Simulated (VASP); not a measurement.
# BePd (P-6m2) in VASP: further runs

BePd is run at these levels: r2SCAN; tasks: single point.

Program: VASP 6.6.1. These are calculated values, not measurements. Logs are shortened: lines on timing, memory, paths and dates and some standing lists are left out, and cuts for length are marked.

### 1 The cell of the first run

Symmetry: P-6m2, No. 187, hexagonal system. The conventional cell has a = 2.819 Å, b = 2.819 Å, c = 3.406 Å, α = 90.00°, β = 90.00°, γ = 120.00°. Be (site symmetry -6m2) has 6 Pd at 2.36 Å and 6 Be at 2.82 Å within 3.1 Å. Pd (site symmetry -6m2) has 6 Be at 2.36 Å and 6 Pd at 2.82 Å within 3.1 Å.

### 2 Single point, r2SCAN

POSCAR reads:

```
BePd
1.0
    2.8186903554      0.0000000000      0.0000000000
   -1.4093451777      2.4410574532      0.0000000000
    0.0000000000      0.0000000000      3.4055081329
Be Pd
1 1
Direct
    0.6666666667      0.3333333333      0.0000000000
    0.0000000000      0.0000000000      0.5000000000
```

INCAR.step1 reads:

```
PREC = Accurate
ENCUT = 520
ISMEAR = 0
SIGMA = 0.1
LREAL = False
LASPH = True
NELM = 60
NBANDS = 13
GGA = PE
ALGO = Normal
EDIFF = 1E-4
LWAVE = True
LCHARG = False
```

INCAR.step2 reads:

```
PREC = Accurate
ENCUT = 520
EDIFF = 1E-7
ISMEAR = 0
SIGMA = 0.1
LREAL = False
LASPH = True
NELM = 60
ALGO = Normal
ISIF = 2
LWAVE = False
LCHARG = False
METAGGA = R2SCAN
LMIXTAU = True
NBANDS = 13
ISTART = 1
```

KPOINTS reads:

```
Automatic mesh
0
Gamma
  6 6 4
```

Potentials or basis: VASP PAW PBE potentials, release 64 (Be, Pd).

Started as:

```console
$ cat potpaw_PBE.64/Be/POTCAR potpaw_PBE.64/Pd/POTCAR > POTCAR
$ cp INCAR.step1 INCAR
$ mpirun -np 1 vasp_std > vasp.out
$ cp INCAR.step2 INCAR
$ mpirun -np 1 vasp_std > vasp.out
```

OUTCAR:

```text
PREC = Accurate
   ENCUT = 520
   EDIFF = 1E-7
   ISMEAR = 0
   LREAL = False
   LASPH = True
   NELM = 60
   ISIF = 2
   METAGGA = R2SCAN
   ISTART = 1

 ion  position               nearest neighbor table
   1  0.667  0.333  0.000-   2 2.36   2 2.36   2 2.36   2 2.36   2 2.36   2 2.36
   2  0.000  0.000  0.500-   1 2.36   1 2.36   1 2.36   1 2.36   1 2.36   1 2.36

  LATTYP: Found a hexagonal cell.
 ALAT       =     2.8186903554
 C/A-ratio  =     1.2081880957

  Lattice vectors:

 A1 = (   2.8186903554,   0.0000000000,   0.0000000000)
 A2 = (  -1.4093451777,   2.4410574532,   0.0000000000)
 A3 = (   0.0000000000,   0.0000000000,   3.4055081329)

Analysis of symmetry for initial positions (statically):
=====================================================================
 Subroutine PRICEL returns:
 Original cell was already a primitive cell.

 Routine SETGRP: Setting up the symmetry group for a
 hexagonal supercell.

 Subroutine GETGRP returns: Found 12 space group operations
 (whereof 12 operations were pure point group operations)
 out of a pool of 24 trial point group operations.

The static configuration has the point symmetry D_3h.

Analysis of symmetry for dynamics (positions and initial velocities):
=====================================================================
 Subroutine PRICEL returns:
 Original cell was already a primitive cell.

 Routine SETGRP: Setting up the symmetry group for a
 hexagonal supercell.

 Subroutine GETGRP returns: Found 12 space group operations
 (whereof 12 operations were pure point group operations)
 out of a pool of 24 trial point group operations.

The dynamic configuration has the point symmetry D_3h.

 Subroutine INISYM returns: Found 12 space group operations
 (whereof 12 operations are pure point group operations),
 and found     1 'primitive' translations

----------------------------------------------------------------------------------------

                                     Primitive cell

  volume of cell :      23.4319

  direct lattice vectors                    reciprocal lattice vectors
     2.818690355  0.000000000  0.000000000     0.354774691  0.204829263  0.000000000
    -1.409345178  2.441057453  0.000000000     0.000000000  0.409658527  0.000000000
     0.000000000  0.000000000  3.405508133     0.000000000  0.000000000  0.293641936

  length of vectors
     2.818690355  2.818690355  3.405508133     0.409658527  0.409658527  0.293641936

  position of ions in fractional coordinates (direct lattice)
     0.666666667  0.333333333  0.000000000
     0.000000000  0.000000000  0.500000000

  ion indices of the primitive-cell ions
   primitive index   ion index
                 1           1
                 2           2

----------------------------------------------------------------------------------------

 KPOINTS: Automatic mesh

Automatic generation of k-mesh.
 Grid dimensions read from file:
 generate k-points for:    6    6    4

 Generating k-lattice:

  Cartesian coordinates                     Fractional coordinates (reciprocal lattice)
     0.059129115  0.034138211  0.000000000     0.166666667  0.000000000  0.000000000
     0.000000000  0.068276421  0.000000000     0.000000000  0.166666667  0.000000000
     0.000000000  0.000000000  0.073410484     0.000000000  0.000000000  0.250000000

  Length of vectors
     0.068276421  0.068276421  0.073410484

  Shift w.r.t. Gamma in fractional coordinates (k-lattice)
     0.000000000  0.000000000  0.000000000

 Subroutine IBZKPT returns following result:
 ===========================================

 Found     21 irreducible k-points:

 Following reciprocal coordinates:
            Coordinates               Weight
  0.000000  0.000000  0.000000      1.000000
  0.166667 -0.000000  0.000000      6.000000
  0.333333 -0.000000  0.000000      6.000000
  0.500000  0.000000  0.000000      3.000000
  0.166667  0.166667  0.000000      6.000000
  0.333333  0.166667  0.000000     12.000000
[... 13 lines left out ...]
  0.333333  0.166667  0.500000     12.000000
  0.333333  0.333333  0.500000      2.000000
   k-points           NKPTS =     21   k-points in BZ     NKDIM =     21   number of bands    NBANDS=     13
   number of dos      NEDOS =    301   number of ions     NIONS =      2
   total plane-waves  NPLWV =  16128
   dimension x,y,z NGX =    24 NGY =   24 NGZ =   28
   dimension x,y,z NGXF=    48 NGYF=   48 NGZF=   56
   ions per type =               1   1
   NGX,Y,Z   is equivalent  to a cutoff of  14.16, 14.16, 13.67 a.u.
   NGXF,Y,Z  is equivalent  to a cutoff of  28.31, 28.31, 27.34 a.u.
 SYSTEM =  unknown system
   PREC   = accura    normal or accurate (medium, high low for compatibility)
   ISTART =      1    job   : 0-new  1-cont  2-samecut
   ICHARG =      0    charge: 1-file 2-atom 10-const
   ISPIN  =      1    spin polarized calculation?
   LNONCOLLINEAR =      F non collinear calculations
   LSORBIT =      F    spin-orbit coupling
   LASPH  =      T    aspherical Exc in radial PAW
   ENCUT  =  520.0 eV  38.22 Ry    6.18 a.u.   5.24  5.24  6.33*2*pi/ulx,y,z
   NELM   =     60;   NELMIN=  2; NELMDL=  0     # of ELM steps
   EDIFF  = 0.1E-06   stopping-criterion for ELM
   LREAL  =      F    real-space projection
   EDIFFG = 0.1E-05   stopping-criterion for IOM
   NSW    =      0    number of steps for IOM
   IBRION =     -1    ionic relax: 0-MD 1-quasi-New 2-CG
   NFREE  =      0    steps in history (QN), initial steepest desc. (CG)
   ISIF   =      2    stress and relaxation
   ISYM   =      2    0-nonsym 1-usesym 2-fastsym
   POTIM  = 0.5000    time-step for ionic-motion
   TEBEG  =    0.0;   TEEND  =   0.0 temperature during run
   PSTRESS=    0.0 pullay stress
   NELECT =      12.0000    total number of electrons
   NUPDOWN=      -1.0000    fix difference up-down
   EMIN   =  10.00;   EMAX   =-10.00  energy-range for DOS
   EFERMI =   0.00;   METHOD = LEGACY
   ISMEAR =     0;   SIGMA  =   0.10  broadening in eV -4-tet -1-fermi 0-gaus
   EFERMI_NEDOS =   21; number of points for ismear=-14 and -15
   IALGO  =     38    algorithm
   IMIX   =      4    mixing-type and parameters
     AMIX     =   0.40;   BMIX     =  1.00
     AMIX_MAG =   1.60;   BMIX_MAG =  1.00
  volume/ion in A,a.u.               =      11.72        79.06
  Fermi-wavevector in a.u.,A,eV,Ry     =   1.309783  2.475132 23.341237  1.715533
  Thomas-Fermi vector in A             =   2.440359
   LORBIT       =      0    0 simple, 1 ext, 2 COOP (PROOUT), +10 PAW based schemes
   METAGGA = R2SCAN    functional components
   LHFCALC =     F    Hartree Fock is set to
   AEXX    =    0.0000 exact exchange contribution
   IVDW    =     0    specifies the selected vdW correction
   LEPSILON=     F    determine dielectric tensor
   LRPA    =     F    only Hartree local field effects (RPA)
 non-spin polarized calculation
 Gauss-broadening in eV      SIGMA  =   0.10
  energy-cutoff  :      520.00
  volume of cell :       23.43
 maximum number of plane-waves:       652
 NGX is ok and might be reduce to    24
   NGX = 11   NGY = 11   NGZ = 13

 number of electron      12.0000000 magnetization

 Free energy of the ion-electron system (eV)
  ---------------------------------------------------
  ext. energy  EPLUGINS =         0.00000000
  ---------------------------------------------------
  free energy    TOTEN  =       -28.07378234 eV

  energy without entropy =      -28.06443052  energy(sigma->0) =      -28.06910643

 E-fermi :   8.6632     XC(G=0): -13.0802

 val. band max:        8.1864969614   @ k =   0.3333   0.1667   0.0000
 cond. band min:       8.6706345431   @ k =   0.3333   0.1667   0.2500
 fundamental gap:      0.4841375817
 Fermi energy:         8.6632358403

 k-point     1 :       0.0000    0.0000    0.0000
  band No.  band energies     occupation
      1      -0.6953      2.00000
      2       3.3168      2.00000
      3       4.9925      2.00000
      4       4.9925      2.00000
      5       6.4611      2.00000
      6       6.4611      2.00000
      7      10.3596      0.00000
      8      19.3894      0.00000
      9      20.1566      0.00000
     10      20.1566      0.00000
     11      24.5291      0.00000
     12      26.8375      0.00000
     13      26.8375      0.00000

 k-point     2 :       0.1667   -0.0000    0.0000
  band No.  band energies     occupation
      1       0.0056      2.00000
      2       3.6504      2.00000
      3       4.6775      2.00000
      4       5.4047      2.00000
      5       5.5284      2.00000
      6       6.3413      2.00000
      7      12.1056      0.00000
      8      17.2232      0.00000
      9      18.5205      0.00000
     10      19.6485      0.00000
     11      24.6533      0.00000
     12      27.7354      0.00000
     13      27.9120      0.00000

 k-point     3 :       0.3333   -0.0000    0.0000
  band No.  band energies     occupation
      1       1.6152      2.00000
      2       3.5835      2.00000
      3       4.1791      2.00000
      4       5.2575      2.00000
      5       6.1097      2.00000
      6       6.7936      2.00000
      7      12.9603      0.00000
      8      15.0976      0.00000
      9      16.3133      0.00000
     10      19.6599      0.00000
     11      24.3865      0.00000
     12      24.7436      0.00000
     13      27.4337      0.00000
[... 257 lines left out ...]
 k-point    20 :       0.3333    0.1667    0.5000
  band No.  band energies     occupation
      1       2.5459      2.00000
      2       3.5053      2.00000
      3       4.5663      2.00000
      4       5.7613      2.00000
      5       6.6682      2.00000
      6       8.1534      2.00000
      7      10.0785      0.00000
      8      14.8358      0.00000
      9      16.4469      0.00000
     10      17.1258      0.00000
     11      20.3078      0.00000
     12      25.7279      0.00000
     13      29.0326      0.00000

 k-point    21 :       0.3333    0.3333    0.5000
  band No.  band energies     occupation
      1       3.1710      2.00000
      2       3.4803      2.00000
      3       4.1920      2.00000
      4       5.2398      2.00000
      5       6.5339      2.00000
      6       9.1375      0.00000
      7      13.1459      0.00000
      8      13.7926      0.00000
      9      15.6732      0.00000
     10      16.2266      0.00000
     11      16.2570      0.00000
     12      29.8599      0.00000
     13      30.2237      0.00000

------------------------ aborting loop because EDIFF is reached ----------------------------------------

  FORCE on cell =-STRESS in cart. coord.  units (eV):
  Direction    XX          YY          ZZ          XY          YZ          ZX
  --------------------------------------------------------------------------------------
  -------------------------------------------------------------------------------------
  Total        0.1048381      0.1048381      0.0598334     -0.0000000      0.0000000      0.0000000
  in kB        7.1684034      7.1684034      4.0911650     -0.0000000      0.0000000      0.0000000
  external PRESSURE =       6.1426572 kB  Pullay stress =       0.0000000 kB

 VOLUME and BASIS-vectors are now :
 -----------------------------------------------------------------------------
  energy-cutoff  :      520.00
  volume of cell :       23.43
      direct lattice vectors                 reciprocal lattice vectors
     2.818690355  0.000000000  0.000000000     0.354774691  0.204829263  0.000000000
    -1.409345178  2.441057453  0.000000000     0.000000000  0.409658527  0.000000000
     0.000000000  0.000000000  3.405508133     0.000000000  0.000000000  0.293641936

 POSITION                                       TOTAL-FORCE (eV/Angst)
 -----------------------------------------------------------------------------------
      1.40935      0.81369      0.00000        -0.000000      0.000000      0.000000
      0.00000      0.00000      1.70275         0.000000     -0.000000      0.000000
 -----------------------------------------------------------------------------------
    total drift:                               -0.000001      0.000000     -0.000000

  FREE ENERGIE OF THE ION-ELECTRON SYSTEM (eV)
  ---------------------------------------------------
  free  energy   TOTEN  =       -28.0737823441 eV

  energy  without entropy=      -28.0644305174  energy(sigma->0) =      -28.06910643
```

Wall time 13 s (1 thread of Intel Xeon 6975P-C (Granite Rapids), shared host); peak memory 0.15 GiB.

What came out:

```yaml
Free_energy: -28.0738 eV
Pressure: 0.6 GPa
Band_gap_on_the_k_mesh: zero (bands 6 and 7 overlap by 4.09 eV)
```

Caveat: the k points lie up to 0.46 Å⁻¹ apart, too coarse for converged energies and pressures of a metal; the PAW data sets were made with another functional, which shifts forces and pressure a little.

### 3 Single point, r2SCAN

This run uses another cell than the first one, of 10.59 Å³/atom.

POSCAR reads:

```
BePd
1.0
    2.9267512787      0.0000000000      0.0000000000
   -1.4633756394      2.5346409579      0.0000000000
    0.0000000000      0.0000000000      2.8546027472
Be Pd
1 1
Direct
    0.0000000000      0.0000000000      0.0000000000
    0.6666666667      0.3333333333      0.5000000000
```

INCAR.step1 reads:

```
SYSTEM = BePd
ALGO     = Normal         ! electronic algorithm
EDIFF    = 1E-4           ! SCF threshold, eV
ENCUT    = 520            ! plane-wave cutoff, eV
GGA      = PE             ! functional
ISMEAR   = 0              ! smearing method
LASPH    = .True.         ! aspherical terms in the spheres
LCHARG   = .False.        ! write CHGCAR
LREAL    = .False.        ! projectors in reciprocal space
LWAVE    = .True.         ! write WAVECAR
NBANDS   = 13             ! bands
NELM     = 100            ! most SCF steps
PREC     = Accurate       ! precision mode
SIGMA    = 0.1            ! smearing width, eV
```

INCAR.step2 reads:

```
SYSTEM = BePd
ALGO     = Normal         ! electronic algorithm
EDIFF    = 1E-6           ! SCF threshold, eV
ENCUT    = 520            ! plane-wave cutoff, eV
ISIF     = 2              ! what is computed and relaxed
ISMEAR   = 0              ! smearing method
ISTART   = 1            
LASPH    = .True.         ! aspherical terms in the spheres
LCHARG   = .False.        ! write CHGCAR
LMIXTAU  = .True.       
LREAL    = .False.        ! projectors in reciprocal space
LWAVE    = .False.        ! write WAVECAR
METAGGA  = R2SCAN         ! meta-GGA
NBANDS   = 13             ! bands
NELM     = 100            ! most SCF steps
PREC     = Accurate       ! precision mode
SIGMA    = 0.1            ! smearing width, eV
```

KPOINTS reads:

```
k-points
0
Gamma
  6 6 6
  0 0 0
```

Potentials or basis: VASP PAW PBE potentials, release 64 (Be, Pd).

Started as:

```console
$ cat potpaw_PBE.64/Be/POTCAR potpaw_PBE.64/Pd/POTCAR > POTCAR
$ cp INCAR.step1 INCAR
$ mpirun -np 1 vasp_std > vasp.out
$ cp INCAR.step2 INCAR
$ mpirun -np 1 vasp_std > vasp.out
```

It took 14 s on 1 thread of Intel Xeon 6975P-C (Granite Rapids), shared host; peak memory 0.15 GiB.

Results (log left out):

```yaml
Free_energy: -27.7181 eV
Pressure: 26.7 GPa
Band_gap_on_the_k_mesh: zero (bands 6 and 7 overlap by 1.09 eV)
```

Stress tensor (GPa, compression positive):
```
20.96  0.00  0.00
 0.00 20.96  0.00
 0.00  0.00 38.15
```

Levels at points of the mesh, in eV from the Fermi level:
```
           k point  band 2  band 3  band 4  band 5  band 6  band 7  band 8  band 9  band 10  band 11
(0.00, 0.00, 0.00)   -5.99   -4.57   -4.57   -2.57   -2.57    5.34   10.19   10.19    13.14    16.36
(0.50, 0.00, 0.00)   -5.86   -4.47   -3.55   -2.90   -2.04    1.05    4.75   10.63    13.74    15.93
(0.00, 0.00, 0.50)   -4.86   -4.02   -4.02   -3.97   -3.97   -0.31   10.03   10.03    14.17    18.43
(0.50, 0.00, 0.50)   -6.25   -4.86   -1.88   -1.58   -0.73    0.28    6.90    7.90    11.25    12.98
```

Caveat: the k points lie up to 0.41 Å⁻¹ apart, too coarse for converged energies and pressures of a metal; the PAW data sets were made with another functional, which shifts forces and pressure a little.

The gap in the log of VASP goes by the Fermi energy; the results here count the filled bands.